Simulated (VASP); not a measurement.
# RbBr in VASP: how settings move the PBE single point, part 2 of 2

The system is RbBr, a lower-symmetry cell derived from the zincblende prototype, a generated structure that needn't be the ground state.

VASP 6.6.1, plane waves, PAW; reference level PBE. Earlier steps stand in the parts before.

### 6 Variant 4

The input, INCAR:

```
SIGMA = 0.020000
EDIFF = 1.00e-07
GGA = PE
PREC = Accurate
IBRION = -1
ISIF = 2
ISMEAR = -1
NBANDS = 15
NSW = 0
LASPH = .TRUE.
LCHARG = .FALSE.
LWAVE = .FALSE.
LREAL = .FALSE.
NELM = 60
ENCUT = 80
```

The input, KPOINTS:

```
KPOINTS created by Atomic Simulation Environment
0
Gamma
6 6 6
0 0 0
```

The input, POSCAR:

```
Rb Br
 1.0000000000000000
     0.0000000000000000    3.8694968645999999    3.8114544117000002
     3.8694968645999999    0.0000000000000000    3.8114544117000002
     3.8694968645999999    3.8694968645999999    0.0000000000000000
 Rb  Br
   1   1
Cartesian
  0.0000000000000000  0.0000000000000000  0.0000000000000000
  1.9347484322999999  1.9347484322999999  1.9057272058500001
```

The run is started by

```console
mpirun -np 1 vasp_std
```

Printed to the terminal (iteration lines stand in OSZICAR):

```text
POSCAR found type information on POSCAR RbBr
 POSCAR found :  2 types and       2 ions
 LDA part: xc-table for (Slater+PW92), standard interpolation
 POSCAR, INCAR and KPOINTS ok, starting setup
 FFT: planning ... GRIDC
 FFT: planning ... GRID_SOFT
 FFT: planning ... GRID
 WAVECAR not read
 entering main loop
```

OSZICAR:

```text
N       E                     dE             d eps       ncg     rms          rms(c)
DAV:   1     0.123973963622E+02    0.12397E+02   -0.24014E+03  1189   0.210E+02
DAV:   2    -0.911292159695E+01   -0.21510E+02   -0.21221E+02  1222   0.753E+01
DAV:   3    -0.947365138712E+01   -0.36073E+00   -0.36061E+00  1082   0.916E+00
DAV:   4    -0.947479737528E+01   -0.11460E-02   -0.11459E-02  1180   0.529E-01
DAV:   5    -0.947480399591E+01   -0.66206E-05   -0.66206E-05  1096   0.358E-02    0.452E+01
DAV:   6    -0.809318769159E+01    0.13816E+01   -0.89138E-01  1103   0.516E+00    0.262E+01
DAV:   7    -0.779215255746E+01    0.30104E+00   -0.84405E-01  1152   0.497E+00    0.347E+00
DAV:   8    -0.779696055996E+01   -0.48080E-02   -0.14994E-02   928   0.642E-01    0.104E+00
DAV:   9    -0.779763775157E+01   -0.67719E-03   -0.25025E-03   998   0.261E-01    0.928E-02
DAV:  10    -0.779787119877E+01   -0.23345E-03   -0.13663E-04  1019   0.604E-02    0.791E-02
DAV:  11    -0.779794804418E+01   -0.76845E-04   -0.48824E-05   942   0.369E-02    0.214E-02
DAV:  12    -0.779795024453E+01   -0.22004E-05   -0.24945E-06  1138   0.782E-03    0.441E-03
DAV:  13    -0.779795116864E+01   -0.92411E-06   -0.31012E-07   962   0.285E-03    0.183E-03
DAV:  14    -0.779795118767E+01   -0.19025E-07   -0.23346E-08   975   0.769E-04
   1 F= -.77979512E+01 E0= -.77979512E+01  d E =-.737329E-13
```

Parts of OUTCAR:

```text
k-points           NKPTS =     30   k-points in BZ     NKDIM =     30   number of bands    NBANDS=     15

   NELECT =      16.0000    total number of electrons

   dimension x,y,z NGX =    16 NGY =   16 NGZ =   16
   dimension x,y,z NGXF=    32 NGYF=   32 NGZF=   32

  energy-cutoff  :       80.00
  volume of cell :      114.14
      direct lattice vectors                 reciprocal lattice vectors
     0.000000000  3.869496865  3.811454412    -0.129215766  0.129215766  0.131183518
     3.869496865  0.000000000  3.811454412     0.129215766 -0.129215766  0.131183518
     3.869496865  3.869496865  0.000000000     0.129215766  0.129215766 -0.131183518

 k-points in reciprocal lattice and weights: KPOINTS created by Atomic Simulation Env
   0.00000000  0.00000000  0.00000000       0.005
   0.16666667 -0.00000000  0.00000000       0.037
   0.33333333 -0.00000000  0.00000000       0.037
   0.50000000 -0.00000000  0.00000000       0.019
   0.16666667  0.16666667  0.00000000       0.009
   0.33333333  0.16666667  0.00000000       0.037
   0.50000000  0.16666667  0.00000000       0.037
  -0.33333333  0.16666667  0.00000000       0.037
[... 22 more k-points ...]

 E-fermi :  -2.1276

 k-point     1 :       0.0000    0.0000    0.0000
  band No.  band energies     occupation
      1     -30.4297      2.00000
      2     -16.0319      2.00000
      3     -11.9641      2.00000
      4     -11.8893      2.00000
      5     -11.8893      2.00000
      6      -2.7518      2.00000
      7      -2.7221      2.00000
      8      -2.7221      2.00000
      9       1.2035      0.00000
     10       5.4045      0.00000
     11       5.5010      0.00000
     12       6.5133      0.00000
     13       6.5133      0.00000
     14       6.6115      0.00000
     15       7.7294      0.00000

 k-point     2 :       0.1667   -0.0000    0.0000
  band No.  band energies     occupation
      1     -30.4321      2.00000
      2     -16.0428      2.00000
      3     -12.0395      2.00000
      4     -11.9425      2.00000
      5     -11.9048      2.00000
      6      -2.8697      2.00000
      7      -2.7394      2.00000
      8      -2.7211      2.00000
      9       1.5957      0.00000
     10       5.1357      0.00000
     11       5.2046      0.00000
     12       6.0576      0.00000
     13       6.8862      0.00000
     14       7.1140      0.00000
     15       7.1870      0.00000

 k-point     3 :       0.3333   -0.0000    0.0000
  band No.  band energies     occupation
      1     -30.4618      2.00000
      2     -16.1004      2.00000
      3     -12.4118      2.00000
      4     -12.0570      2.00000
      5     -12.0002      2.00000
      6      -3.1519      2.00000
      7      -2.7657      2.00000
      8      -2.7459      2.00000
      9       2.5225      0.00000
     10       4.7537      0.00000
     11       4.9774      0.00000
     12       5.0258      0.00000
     13       6.4613      0.00000
     14       6.8256      0.00000
     15       6.8592      0.00000

[... the tables of k-points 4 to 30 left out ...]

  Total      -40.6108098    -40.6108098    -40.7043845      0.0000000     -0.0000000     -0.0000000
  in kB     -570.0625471   -570.0625471   -571.3760745      0.0000000     -0.0000000     -0.0000000
  external PRESSURE =    -570.5003896 kB  Pullay stress =       0.0000000 kB

 POSITION                                       TOTAL-FORCE (eV/Angst)
 -----------------------------------------------------------------------------------
      0.00000      0.00000      0.00000         0.000000      0.000000      0.000000
      1.93475      1.93475      1.90573        -0.000000     -0.000000      0.000000
 -----------------------------------------------------------------------------------
    total drift:                               -0.000020     -0.000020     -0.000016

  FREE ENERGIE OF THE ION-ELECTRON SYSTEM (eV)
  ---------------------------------------------------
  free  energy   TOTEN  =        -7.7979511877 eV

  energy  without entropy=       -7.7979511877  energy(sigma->0) =       -7.79795119
```

Wall time 4 s (1 MPI rank of Intel Xeon Platinum 8488C, shared host); peak memory 0.11 GiB.

Changed: ENCUT = 80. The run ends normally. Against the reference the energy moves by -936.6 meV/atom; the pressure goes from 0.3 to -57.1 GPa, the gap on the mesh goes from 4.09 to 3.90 eV.

ENCUT lies far under what the datasets need, so the plane waves can't carry the valence orbitals. The result is off the reference.

Fix: raise ENCUT to the datasets' recommended value or above.

### 7 Side by side

The summary covers parts 1 to 2.

| run | changed | ending | energy change (meV/atom) | pressure (GPa) | gap on the mesh (eV; negative: overlap) | electronic steps | time | usable |
| --- | --- | --- | --- | --- | --- | --- | --- | --- |
| ref. | – | converged | 0 | 0.3 | 4.09 | 14 | 44 s | yes |
| 1 | ADDGRID = .TRUE., NELM = 75 | converged | 0.0 | 0.3 | 4.09 | 14 | 60 s | yes |
| 2 | IVDW = 11, ISPIN = 2, MAGMOM = 1 1, NELM = 87 | converged | – | 0.1 | – | 20 | 1.7 min | yes |
| 3 | NELECT = 16.1, NELM = 96 | converged | – | 0.9 | – | 15 | 40 s | no |
| 4 | ENCUT = 80 | converged | -936.6 | -57.1 | 3.90 | 14 | 4 s | no |

Of 4 altered inputs, 2 ended normally on a faulty or unsound input, 2 gave usable results.
